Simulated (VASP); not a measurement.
Here is the system:

```
CELL_PARAMETERS angstrom
      0.00000     3.32690     3.32690
      3.32690     0.00000     3.32690
      3.32690     3.32690     0.00000
ATOMIC_POSITIONS crystal
  Hg 0.00751 0.00751 0.99249
  Te 0.25000 0.25000 0.25000
```

These are PBE GGA, VASP's PBE PAW potentials (set 64) (plane waves; VASP) values and carry that method's errors. Numerical set-up: 480 eV cut-off, 10×10×10 Γ-centred mesh, first-order Methfessel-Paxton smearing of 0.10 eV, potentials Hg Te.

**Question.** Give the force on each atom (eV/Å).

**Answer.** 
| atom | Fx | Fy | Fz |
|---|---|---|---|
| Hg1 | 0.000 | 0.000 | -0.135 |
| Te2 | 0.000 | 0.000 | 0.135 |

**Question.** Give the stress tensor in GPa (positive for a compressed cell).

**Answer.** 
```
0.05  0.38  0.00
0.38  0.05  0.00
0.00  0.00  0.02
```
The pressure is its mean diagonal, 0.04 GPa.

The compound is HgTe in the zinc blende structure. This cell was strained or had an atom moved on purpose.
